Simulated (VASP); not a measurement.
# ZrGeS in VASP: single point with PBE

Aim: the single point of ZrGeS with PBE.

Program: VASP 6.6.1. These are calculated values, not measurements. Logs are shortened: lines on timing, memory, paths and dates and some standing lists are left out, and cuts for length are marked.

### 1 The cell of the first run

The cell holds a slab with vacuum, 6 atoms: a = 3.718 Å, b = 8.377 Å, c = 15.821 Å, α = 90.00°, β = 90.00°, γ = 89.80°.

### 2 Single point, PBE

File POSCAR:

```
ZrGeS
1.0
    3.7181230000      0.0000000000      0.0000000000
    0.0285270000      8.3765270000      0.0000000000
    0.0000000000      0.0000000000     15.8211250000
Zr S Ge
2 2 2
Direct
    0.4891070000      0.2949730000      0.1747770000
    0.0167520000      0.7182720000      0.0612050000
    0.5404890000      0.6234080000      0.1807720000
    0.0012630000      0.3460040000      0.0316440000
    0.1039110000      0.9651650000      0.1663560000
    0.5535080000      0.9928380000      0.0509070000
```

File INCAR.step1:

```
PREC = Accurate
ENCUT = 410
EDIFF = 1E-6
ISMEAR = -1
SIGMA = 0.1
LREAL = F
LASPH = T
NELM = 120
ALGO = Normal
ISIF = 2
LWAVE = F
LCHARG = T
LMAXMIX = 4
GGA = PE
NBANDS = 41
GGA_COMPAT = F
NEDOS = 2001
LORBIT = 11
NELMDL = -8
```

File KPOINTS.step1:

```
Automatic mesh
0
Gamma
  5 2 1
  0.5 0 0
```

File INCAR.step2:

```
PREC = Accurate
ENCUT = 410
EDIFF = 1E-6
ISMEAR = 0
SIGMA = 0.1
LREAL = F
LASPH = T
NELM = 120
ALGO = Normal
ISIF = 2
LWAVE = F
LCHARG = F
LMAXMIX = 4
GGA = PE
LORBIT = 11
NEDOS = 1001
ICHARG = 11
GGA_COMPAT = F
NELMDL = -8
```

File KPOINTS.step2:

```
regular mesh
0
Gamma
  8 3 1
```

Potentials or basis: VASP PAW PBE potentials, release 64 (Zr_sv, S, Ge_d).

The run is started by

```sh
cat potpaw_PBE.64/Zr_sv/POTCAR potpaw_PBE.64/S/POTCAR potpaw_PBE.64/Ge_d/POTCAR > POTCAR
cp INCAR.step1 INCAR
cp KPOINTS.step1 KPOINTS
mpirun -np 1 vasp_std > vasp.out
cp INCAR.step2 INCAR
cp KPOINTS.step2 KPOINTS
mpirun -np 1 vasp_std > vasp.out
```

OUTCAR:

```text
PREC = Accurate
   ENCUT = 410
   EDIFF = 1E-6
   ISMEAR = 0
   LREAL = F
   LASPH = T
   NELM = 120
   ISIF = 2
   GGA = PE
   LORBIT = 11
   ICHARG = 11
   NELMDL = -8

 ion  position               nearest neighbor table
   1  0.489  0.295  0.175-   3 2.76   4 2.93   4 2.99   5 3.12   6 3.21
   2  0.017  0.718  0.061-   5 2.67   3 2.71   3 2.83   6 2.87   6 3.05   4 3.15
   3  0.540  0.623  0.181-   2 2.71   1 2.76   2 2.83
   4  0.001  0.346  0.032-   1 2.93   1 2.99   2 3.15
   5  0.104  0.965  0.166-   6 2.49   2 2.67   6 2.75   1 3.12
   6  0.554  0.993  0.051-   5 2.49   5 2.75   2 2.87   2 3.05   1 3.21

  LATTYP: Found a simple monoclinic cell.
 ALAT       =     3.7181230000
 B/A-ratio  =     4.2551376057
 C/A-ratio  =     2.2529043755
 COS(beta)  =    -0.0034055683

  Lattice vectors:

 A1 = (   3.7181230000,   0.0000000000,   0.0000000000)
 A2 = (   0.0000000000,   0.0000000000,  15.8211250000)
 A3 = (  -0.0285270000,  -8.3765270000,   0.0000000000)

Analysis of symmetry for initial positions (statically):
=====================================================================
 Subroutine PRICEL returns:
 Original cell was already a primitive cell.

 Routine SETGRP: Setting up the symmetry group for a
 simple monoclinic supercell.

 Subroutine GETGRP returns: Found  1 space group operations
 (whereof  1 operations were pure point group operations)
 out of a pool of  4 trial point group operations.

The static configuration has the point symmetry C_1 .

Analysis of symmetry for dynamics (positions and initial velocities):
=====================================================================
 Subroutine PRICEL returns:
 Original cell was already a primitive cell.

 Routine SETGRP: Setting up the symmetry group for a
 simple monoclinic supercell.

 Subroutine GETGRP returns: Found  1 space group operations
 (whereof  1 operations were pure point group operations)
 out of a pool of  4 trial point group operations.

The dynamic configuration has the point symmetry C_1 .

 Subroutine INISYM returns: Found  1 space group operations
 (whereof  1 operations are pure point group operations),
 and found     1 'primitive' translations

[... 97 lines left out ...]
   ISYM   =      2    0-nonsym 1-usesym 2-fastsym
   POTIM  = 0.5000    time-step for ionic-motion
   TEBEG  =    0.0;   TEEND  =   0.0 temperature during run
   PSTRESS=    0.0 pullay stress
   NELECT =      64.0000    total number of electrons
   NUPDOWN=      -1.0000    fix difference up-down
   EMIN   =  10.00;   EMAX   =-10.00  energy-range for DOS
   EFERMI =   0.00;   METHOD = LEGACY
   ISMEAR =     0;   SIGMA  =   0.10  broadening in eV -4-tet -1-fermi 0-gaus
   EFERMI_NEDOS =   21; number of points for ismear=-14 and -15
   IALGO  =     38    algorithm
   IMIX   =      4    mixing-type and parameters
     AMIX     =   0.40;   BMIX     =  1.00
     AMIX_MAG =   1.60;   BMIX_MAG =  1.00
  volume/ion in A,a.u.               =      82.12       554.20
  Fermi-wavevector in a.u.,A,eV,Ry     =   0.829074  1.566722  9.352143  0.687363
  Thomas-Fermi vector in A             =   1.941558
   LORBIT       =     11    0 simple, 1 ext, 2 COOP (PROOUT), +10 PAW based schemes
   GGA     = PE    functional components
   LHFCALC =     F    Hartree Fock is set to
   AEXX    =    0.0000 exact exchange contribution
   IVDW    =     0    specifies the selected vdW correction
   LEPSILON=     F    determine dielectric tensor
   LRPA    =     F    only Hartree local field effects (RPA)
 non-spin polarized calculation
 Gauss-broadening in eV      SIGMA  =   0.10
  energy-cutoff  :      410.00
  volume of cell :      492.75
 maximum number of plane-waves:      9320
 NGX is ok and might be reduce to    28

 number of electron      64.0000010 magnetization

 Free energy of the ion-electron system (eV)
  ---------------------------------------------------
  ext. energy  EPLUGINS =         0.00000000
  ---------------------------------------------------
  free energy    TOTEN  =       -33.94851603 eV

  energy without entropy =      -33.93179258  energy(sigma->0) =      -33.94015431

 E-fermi :  -1.3735     XC(G=0):  -3.8078

 val. band max:       -1.3832457733   @ k =   0.0000   0.3333   0.0000
 cond. band min:      -1.3148265249   @ k =   0.2500   0.0000   0.0000
 fundamental gap:      0.0684192484
 Fermi energy:        -1.3735265572

 k-point     1 :       0.0000    0.0000    0.0000
  band No.  band energies     occupation
      1     -51.6514      2.00000
      2     -51.2121      2.00000
      3     -29.6851      2.00000
      4     -29.5627      2.00000
      5     -29.4452      2.00000
      6     -29.3210      2.00000
[... 522 lines left out ...]
     37      -0.0134      0.00000
     38       0.0739      0.00000

------------------------ aborting loop because EDIFF is reached ----------------------------------------

  FORCE on cell =-STRESS in cart. coord.  units (eV):
  Direction    XX          YY          ZZ          XY          YZ          ZX
  --------------------------------------------------------------------------------------
  -------------------------------------------------------------------------------------
  Total       -7.9650544    -15.7018994     -8.4599672     -0.5003106      0.8107878     -1.2570132
  in kB      -25.8984768    -51.0549276    -27.5076920     -1.6267662      2.6362869     -4.0871945
  external PRESSURE =     -34.8203655 kB  Pullay stress =       0.0000000 kB

 VOLUME and BASIS-vectors are now :
 -----------------------------------------------------------------------------
  energy-cutoff  :      410.00
  volume of cell :      492.75
      direct lattice vectors                 reciprocal lattice vectors
     3.718123000  0.000000000  0.000000000     0.268952910 -0.000915943  0.000000000
     0.028527000  8.376527000  0.000000000     0.000000000  0.119381218  0.000000000
     0.000000000  0.000000000 15.821125000     0.000000000  0.000000000  0.063206630

 POSITION                                       TOTAL-FORCE (eV/Angst)
 -----------------------------------------------------------------------------------
      1.82697      2.47085      2.76517         0.147227      0.705368     -3.874397
      0.08278      6.01662      0.96833         0.111032     -1.330106      2.011533
      2.02739      5.22199      2.86002        -0.169823     -1.088231     -0.899085
      0.01457      2.89831      0.50064         0.130211      0.794324      2.266588
      0.41389      8.08473      2.63194        -0.665517      1.187684      0.347050
      2.08633      8.31653      0.80541         0.446870     -0.269040      0.148311
 -----------------------------------------------------------------------------------
    total drift:                                0.000911      0.016850     -0.023669

  FREE ENERGIE OF THE ION-ELECTRON SYSTEM (eV)
  ---------------------------------------------------
  free  energy   TOTEN  =       -33.9485160348 eV

  energy  without entropy=      -33.9317925792  energy(sigma->0) =      -33.94015431

 total charge

# of ion       s       p       d       tot
------------------------------------------
    1        2.138   5.927   1.399   9.464
    2        2.147   5.943   1.505   9.596
    3        1.345   2.308   0.000   3.653
    4        1.360   2.234   0.000   3.593
    5        1.213   1.051   9.999  12.263
    6        1.202   1.057   9.996  12.255
--------------------------------------------------
tot          9.405  18.520  22.899  50.824
```

OSZICAR.step1:

```text
N       E                     dE             d eps       ncg     rms          rms(c)
DAV:   1     0.584674622622E+03    0.58467E+03   -0.26144E+04   580   0.146E+03
DAV:   2     0.493500481525E+02   -0.53532E+03   -0.51991E+03   572   0.400E+02
DAV:   3    -0.336431384299E+02   -0.82993E+02   -0.81134E+02   747   0.150E+02
[... 20 lines left out ...]
DAV:  24    -0.339948361923E+02   -0.87131E-04   -0.93791E-06   455   0.833E-03    0.123E-03
DAV:  25    -0.339948495214E+02   -0.13329E-04   -0.91401E-07   440   0.455E-03    0.498E-04
DAV:  26    -0.339948559572E+02   -0.64358E-05   -0.53533E-07   366   0.401E-03    0.261E-04
DAV:  27    -0.339948575471E+02   -0.15899E-05   -0.14270E-07   352   0.275E-03    0.106E-04
DAV:  28    -0.339948579507E+02   -0.40359E-06   -0.77986E-08   310   0.168E-03
   1 F= -.33994858E+02 E0= -.33920453E+02  d E =-.148809E+00
```

Wall time 5.3 min (1 thread of Intel Xeon 8481C, shared host); peak memory 0.47 GiB.

What came out:

```
Valence electrons inside the program's atomic spheres : Zr 9.46, 9.60; S 3.65, 3.59; Ge 12.26
```

Caveat: the k points lie up to 0.38 Å⁻¹ apart; there is no dipole correction, which matters where the two faces differ.
